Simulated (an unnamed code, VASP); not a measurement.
**CuF: VASP beside the unnamed code**

File INCAR:

```
PREC = Accurate ; ENCUT = 520
EDIFF = 1E-6 ; ISMEAR = -1
SIGMA = 0.02 ; LREAL = False
LASPH = True ; NELM = 100
ALGO = Normal ; ISIF = 2
LWAVE = False ; LCHARG = False
GGA = PE ; NBANDS = 26
```

KPOINTS

```
regular mesh
0
Gamma
  12 12 6
```

Contents of POSCAR:

```
CuF
1.0
    3.5086571515      0.0000000000      0.0000000000
   -1.7543285757      3.0385862264      0.0000000000
    0.0000000000      0.0000000000      5.0825198637
Cu F
2 2
Direct
    0.3333333333      0.6666666667      0.2500000000
    0.6666666667      0.3333333333      0.7500000000
    0.6666666667      0.3333333333      0.2500000000
    0.3333333333      0.6666666667      0.7500000000
```

Input for the unnamed code:

```yaml
crystal:
  lattice:
    - [3.5086571515, 0.0, 0.0]
    - [-1.7543285757, 3.0385862264, 0.0]
    - [0.0, 0.0, 5.0825198637]
  atoms:
    - { symbol: Cu, position: [0.3333333333, 0.6666666667, 0.25] }
    - { symbol: Cu, position: [0.6666666667, 0.3333333333, 0.75] }
    - { symbol: F, position: [0.6666666667, 0.3333333333, 0.25] }
    - { symbol: F, position: [0.3333333333, 0.6666666667, 0.75] }
kpoints:
  mp_grid: { grid: [12, 12, 6] }
  band_path:
    path:
      - [[0.0, 0.0, 0.0], [0.5, 0.0, 0.0], [0.333333333333, 0.333333333333, 0.0], [0.0, 0.0, 0.0], [0.0, 0.0, 0.5], [0.5, 0.0, 0.5], [0.333333333333, 0.333333333333, 0.5], [0.0, 0.0, 0.5]]
      - [[0.5, 0.0, 0.5], [0.5, 0.0, 0.0]]
      - [[0.333333333333, 0.333333333333, 0.5], [0.333333333333, 0.333333333333, 0.0]]
    npoints: 10
hamiltonian:
  xc: pbe
scf:
  occupations: { method: fermi_dirac, width: 0.02 }
  n_extra_bands: 5
output:
  forces: true
  stress: true
  eigenvalues: true
```

The cell was built by a generator and needn't be a form met in nature.

Alike in both runs: task single point; functional PBE; k mesh 12 × 12 × 6; occupations fermi-dirac, width 0.02 eV; no spin polarisation.

|  | VASP | unnamed code |
| --- | --- | --- |
| version | VASP 6.6.1 | unnamed code |
| potentials or method | VASP PAW PBE potentials, release 64 (Cu, F) | plane waves, PAW |
| plane-wave cutoff (eV) | 520 | 420 |
| valence electrons in the cell | 36 | 52 |

|  | VASP | unnamed code | unnamed code less VASP |
| --- | --- | --- | --- |
| pressure (GPa) | 4.7 | 4.4 | -0.25 |
| largest component of the traceless stress (GPa) | 0.84 | 0.46 | -0.382 |

The two sets of potentials don't hold the same shells in valence.

Caveats: the run has no spin polarisation; semilocal functionals often make such compounds metallic where correlation or magnetic order opens a gap, which also shifts bond lengths.
